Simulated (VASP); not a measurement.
# ThSb (I4/mmm) in VASP: single point with PBEsol

Aim: the single point of ThSb with PBEsol.

Program: VASP 6.6.1. These are calculated values, not measurements. Logs are shortened: lines on timing, memory, paths and dates and some standing lists are left out, and cuts for length are marked.

## Step 1: The cell of the first run

It takes space group I4/mmm (No. 139, tetragonal). Conventional cell: a = 4.604 Å, b = 4.604 Å, c = 6.778 Å, α = 90.00°, β = 90.00°, γ = 90.00°. Th (site symmetry 4/mmm) has 6 Sb at 3.26 to 3.39 Å within 4.3 Å. Sb (site symmetry 4/mmm) has 6 Th at 3.26 to 3.39 Å within 4.3 Å.

## Step 2: Single point, PBEsol (35.92 Å³/atom)

INCAR

```
  PREC = Accurate
  ENCUT = 520
  EDIFF = 1E-6
  ISMEAR = 0
  SIGMA = 0.15
  LREAL = F
  LASPH = T
  NELM = 100
  ALGO = Normal
  ISIF = 2
  LWAVE = F
  LCHARG = T
  GGA = PS
  LELF = T
  LVHAR = T
  NBANDS = 16
```

KPOINTS

```
regular mesh
0
Gamma
  14 14 14
```

POSCAR

```
ThSb
1.0
    0.0000000000      3.2557156711      3.3888744420
    3.2557156711      0.0000000000      3.3888744420
    3.2557156711      3.2557156711      0.0000000000
Th Sb
1 1
Direct
    0.5000000000      0.5000000000      0.5000000000
    0.0000000000      0.0000000000      0.0000000000
```

Potentials or basis: VASP PAW PBE potentials, release 64 (Th, Sb).

On the command line:

```bash
$ cat potpaw_PBE.64/Th/POTCAR potpaw_PBE.64/Sb/POTCAR > POTCAR
$ mpirun -np 1 vasp_std > vasp.out
```

OUTCAR:

```text
PREC = Accurate
   ENCUT = 520
   EDIFF = 1E-6
   ISMEAR = 0
   LREAL = F
   LASPH = T
   NELM = 100
   ISIF = 2
   GGA = PS

 ion  position               nearest neighbor table
   1  0.500  0.500  0.500-   2 3.26   2 3.26   2 3.26   2 3.26   2 3.39   2 3.39
   2  0.000  0.000  0.000-   1 3.26   1 3.26   1 3.26   1 3.26   1 3.39   1 3.39

  LATTYP: Found a body centered tetragonal cell.
 ALAT       =     4.6042772573
 C/A-ratio  =     1.4720548971

  Lattice vectors:

 A1 = (  -3.2557156711,   0.0000000000,   3.3888744420)
 A2 = (   3.2557156711,   0.0000000000,   3.3888744420)
 A3 = (   0.0000000000,   3.2557156711,  -3.3888744420)

Analysis of symmetry for initial positions (statically):
=====================================================================
 Subroutine PRICEL returns:
 Original cell was already a primitive cell.

 Routine SETGRP: Setting up the symmetry group for a
 body centered tetragonal supercell.

 Subroutine GETGRP returns: Found 16 space group operations
 (whereof 16 operations were pure point group operations)
 out of a pool of 16 trial point group operations.

The static configuration has the point symmetry D_4h.

Analysis of symmetry for dynamics (positions and initial velocities):
=====================================================================
 Subroutine PRICEL returns:
 Original cell was already a primitive cell.

 Routine SETGRP: Setting up the symmetry group for a
 body centered tetragonal supercell.

 Subroutine GETGRP returns: Found 16 space group operations
 (whereof 16 operations were pure point group operations)
 out of a pool of 16 trial point group operations.

The dynamic configuration has the point symmetry D_4h.

 Subroutine INISYM returns: Found 16 space group operations
 (whereof 16 operations are pure point group operations),
 and found     1 'primitive' translations

----------------------------------------------------------------------------------------

                                     Primitive cell

  volume of cell :      71.8420

  direct lattice vectors                    reciprocal lattice vectors
     0.000000000  3.255715671  3.388874442    -0.153576065  0.153576065  0.147541613
     3.255715671  0.000000000  3.388874442     0.153576065 -0.153576065  0.147541613
     3.255715671  3.255715671  0.000000000     0.153576065  0.153576065 -0.147541613

  length of vectors
     4.699378099  4.699378099  4.604277257     0.262563788  0.262563788  0.262563788

  position of ions in fractional coordinates (direct lattice)
     0.500000000  0.500000000  0.500000000
     0.000000000  0.000000000  0.000000000

  ion indices of the primitive-cell ions
   primitive index   ion index
                 1           1
                 2           2

----------------------------------------------------------------------------------------

 KPOINTS: regular mesh

Automatic generation of k-mesh.
 Grid dimensions read from file:
 generate k-points for:   14   14   14

 Generating k-lattice:

  Cartesian coordinates                     Fractional coordinates (reciprocal lattice)
    -0.010969719  0.010969719  0.010538687     0.071428571 -0.000000000  0.000000000
     0.010969719 -0.010969719  0.010538687    -0.000000000  0.071428571  0.000000000
     0.010969719  0.010969719 -0.010538687     0.000000000  0.000000000  0.071428571

  Length of vectors
     0.018754556  0.018754556  0.018754556

  Shift w.r.t. Gamma in fractional coordinates (k-lattice)
     0.000000000  0.000000000  0.000000000

 Subroutine IBZKPT returns following result:
 ===========================================

 Found    244 irreducible k-points:

 Following reciprocal coordinates:
            Coordinates               Weight
  0.000000  0.000000  0.000000      1.000000
  0.071429  0.000000  0.000000      8.000000
  0.142857  0.000000  0.000000      8.000000
  0.214286  0.000000  0.000000      8.000000
  0.285714  0.000000  0.000000      8.000000
  0.357143  0.000000  0.000000      8.000000
[... 16 lines left out ...]
  0.214286  0.142857  0.000000      8.000000
  0.285714  0.142857  0.000000      8.000000
 [... further k-points ...]
   k-points           NKPTS =    244   k-points in BZ     NKDIM =    244   number of bands    NBANDS=     16
   number of dos      NEDOS =    301   number of ions     NIONS =      2
   total plane-waves  NPLWV =  46656
   dimension x,y,z NGX =    36 NGY =   36 NGZ =   36
   dimension x,y,z NGXF=    72 NGYF=   72 NGZF=   72
   ions per type =               1   1
   NGX,Y,Z   is equivalent  to a cutoff of  12.74, 12.74, 13.00 a.u.
   NGXF,Y,Z  is equivalent  to a cutoff of  25.47, 25.47, 26.00 a.u.
 SYSTEM =  unknown system
   PREC   = accura    normal or accurate (medium, high low for compatibility)
   ISTART =      0    job   : 0-new  1-cont  2-samecut
   ICHARG =      2    charge: 1-file 2-atom 10-const
   ISPIN  =      1    spin polarized calculation?
   LNONCOLLINEAR =      F non collinear calculations
   LSORBIT =      F    spin-orbit coupling
   LASPH  =      T    aspherical Exc in radial PAW
   ENCUT  =  520.0 eV  38.22 Ry    6.18 a.u.   8.74  8.74  8.56*2*pi/ulx,y,z
   NELM   =    100;   NELMIN=  2; NELMDL= -5     # of ELM steps
   EDIFF  = 0.1E-05   stopping-criterion for ELM
   LREAL  =      F    real-space projection
   EDIFFG = 0.1E-04   stopping-criterion for IOM
   NSW    =      0    number of steps for IOM
   IBRION =     -1    ionic relax: 0-MD 1-quasi-New 2-CG
   NFREE  =      0    steps in history (QN), initial steepest desc. (CG)
   ISIF   =      2    stress and relaxation
   ISYM   =      2    0-nonsym 1-usesym 2-fastsym
   POTIM  = 0.5000    time-step for ionic-motion
   TEBEG  =    0.0;   TEEND  =   0.0 temperature during run
   PSTRESS=    0.0 pullay stress
   NELECT =      17.0000    total number of electrons
   NUPDOWN=      -1.0000    fix difference up-down
   EMIN   =  10.00;   EMAX   =-10.00  energy-range for DOS
   EFERMI =   0.00;   METHOD = LEGACY
   ISMEAR =     0;   SIGMA  =   0.15  broadening in eV -4-tet -1-fermi 0-gaus
   EFERMI_NEDOS =   21; number of points for ismear=-14 and -15
   IALGO  =     38    algorithm
   IMIX   =      4    mixing-type and parameters
     AMIX     =   0.40;   BMIX     =  1.00
     AMIX_MAG =   1.60;   BMIX_MAG =  1.00
  volume/ion in A,a.u.               =      35.92       242.41
  Fermi-wavevector in a.u.,A,eV,Ry     =   1.012585  1.913509 13.950451  1.025329
  Thomas-Fermi vector in A             =   2.145704
   LORBIT       =      0    0 simple, 1 ext, 2 COOP (PROOUT), +10 PAW based schemes
   GGA     = PS    functional components
   LHFCALC =     F    Hartree Fock is set to
   AEXX    =    0.0000 exact exchange contribution
   IVDW    =     0    specifies the selected vdW correction
   LEPSILON=     F    determine dielectric tensor
   LRPA    =     F    only Hartree local field effects (RPA)
 non-spin polarized calculation
 Gauss-broadening in eV      SIGMA  =   0.15
  energy-cutoff  :      520.00
  volume of cell :       71.84
 maximum number of plane-waves:      1956
   NGX = 17   NGY = 17   NGZ = 17

 number of electron      17.0000001 magnetization

 Free energy of the ion-electron system (eV)
  ---------------------------------------------------
  ext. energy  EPLUGINS =         0.00000000
  ---------------------------------------------------
  free energy    TOTEN  =       -14.15704042 eV

  energy without entropy =      -14.13681964  energy(sigma->0) =      -14.14693003

 E-fermi :   6.3141     XC(G=0):  -9.7217

 val. band max:        6.3064521678   @ k =  -0.2143   0.3571   0.2143
 cond. band min:       6.3265451546   @ k =  -0.2143   0.1429   0.0714
 fundamental gap:      0.0200929867
 Fermi energy:         6.3140611780

 k-point     1 :       0.0000    0.0000    0.0000
  band No.  band energies     occupation
      1     -34.3567      2.00000
      2     -12.0924      2.00000
      3     -12.0804      2.00000
      4     -12.0804      2.00000
      5      -3.7279      2.00000
      6       5.1230      2.00000
[... 8 lines left out ...]
     15       7.8620      0.00000
     16       7.8930      0.00000

 k-point     2 :       0.0714    0.0000    0.0000
  band No.  band energies     occupation
      1     -34.3564      2.00000
      2     -12.1010      2.00000
      3     -12.0877      2.00000
      4     -12.0805      2.00000
      5      -3.6706      2.00000
      6       4.8554      2.00000
[... 8 lines left out ...]
     15       7.8695      0.00000
     16       7.9029      0.00000

 k-point     3 :       0.1429    0.0000    0.0000
  band No.  band energies     occupation
      1     -34.3555      2.00000
      2     -12.1396      2.00000
      3     -12.0931      2.00000
      4     -12.0810      2.00000
      5      -3.5059      2.00000
      6       4.2161      2.00000
[... 8 lines left out ...]
     15       7.8831      0.00000
     16       7.9196      0.00000

 k-point     4 :       0.2143    0.0000    0.0000
  band No.  band energies     occupation
      1     -34.3542      2.00000
      2     -12.1967      2.00000
      3     -12.0983      2.00000
      4     -12.0817      2.00000
      5      -3.2547      2.00000
      6       3.5010      2.00000
[... 8 lines left out ...]
     15       7.8915      0.00000
     16       7.9726      0.00000
[... 324 lines left out ...]
 k-point    22 :       0.1429    0.1429    0.0000
  band No.  band energies     occupation
      1     -34.3553      2.00000
      2     -12.1363      2.00000
      3     -12.0943      2.00000
      4     -12.0943      2.00000
      5      -3.5010      2.00000
      6       3.7793      2.00000
[... 8 lines left out ...]
     15       7.8786      0.00000
     16       7.9565      0.00000

 k-point    23 :       0.2143    0.1429    0.0000
  band No.  band energies     occupation
      1     -34.3544      2.00000
      2     -12.1676      2.00000
      3     -12.1007      2.00000
      4     -12.1001      2.00000
      5      -3.3608      2.00000
      6       3.4101      2.00000
[... 8 lines left out ...]
     15       7.8856      0.00000
     16       8.0128      0.00000

 k-point    24 :       0.2857    0.1429    0.0000
  band No.  band energies     occupation
      1     -34.3532      2.00000
      2     -12.2140      2.00000
      3     -12.1086      2.00000
      4     -12.1037      2.00000
      5      -3.1518      2.00000
      6       3.0474      2.00000
[... 8 lines left out ...]
     15       7.8854      0.00000
     16       8.0793      0.00000

 [... further k-points ...]
[... 5 lines left out ...]
  --------------------------------------------------------------------------------------
  -------------------------------------------------------------------------------------
  Total       -3.3379812     -3.3379812     -4.9991012      0.0000000      0.0000000      0.0000000
  in kB      -74.4416610    -74.4416610   -111.4869665      0.0000000      0.0000000      0.0000000
  external PRESSURE =     -86.7900962 kB  Pullay stress =       0.0000000 kB

 VOLUME and BASIS-vectors are now :
 -----------------------------------------------------------------------------
  energy-cutoff  :      520.00
  volume of cell :       71.84
      direct lattice vectors                 reciprocal lattice vectors
     0.000000000  3.255715671  3.388874442    -0.153576065  0.153576065  0.147541613
     3.255715671  0.000000000  3.388874442     0.153576065 -0.153576065  0.147541613
     3.255715671  3.255715671  0.000000000     0.153576065  0.153576065 -0.147541613

 POSITION                                       TOTAL-FORCE (eV/Angst)
 -----------------------------------------------------------------------------------
      3.25572      3.25572      3.38887         0.000000     -0.000000      0.000000
      0.00000      0.00000      0.00000        -0.000000      0.000000     -0.000000
 -----------------------------------------------------------------------------------
    total drift:                                0.000000      0.000000      0.000000

  FREE ENERGIE OF THE ION-ELECTRON SYSTEM (eV)
  ---------------------------------------------------
  free  energy   TOTEN  =       -14.1570404165 eV

  energy  without entropy=      -14.1368196402  energy(sigma->0) =      -14.14693003
```

Run time: 3.8 min. Hardware: 1 thread of Intel Xeon Platinum 8259CL at 2.50GHz (Skylake/Cascade Lake), shared host; peak memory 0.48 GiB.

Results:

| Quantity | Value |
| --- | --- |
| Free energy | -14.1570 eV |
| Pressure | -8.7 GPa |
| Band gap on the k mesh | zero (an odd number of electrons rules out a gap without spin polarisation) |

Caveat: the cell stands under tension; the PAW data sets were made with another functional, which shifts forces and pressure a little; spin-orbit coupling is left out, which moves the levels of the heavy elements.
